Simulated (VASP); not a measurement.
A 71-atom supercell of GaN (wurtzite) holds N vacancy in charge state -2. It is relaxed twice, with the total moment held at 1 and at 3 μB. The numbers are results of PBE GGA, VASP's PBE PAW potentials (set 64) (plane waves; VASP 6.6.1), not measurements. Settings: PREC = Normal, LREAL = Auto, ISYM = 0, NELECT = 285.0, EDIFF = 1E-5, 400 eV cut-off, 1×1×1 Γ-centred mesh, Gaussian smearing of 0.050 eV, potentials Ga N.

The cell is charged, with a uniform compensating background. The supercell is sampled at Γ alone, which is coarse: total energies, pressure and levels can be off, energies of defects by several tenths of an eV.

Problem. Which spin state lies lower, and by how much?

Solution. The state with 1 μB lies lower, by 0.83 eV.

The cell is a supercell with a defect, built from GaN (wurtzite).
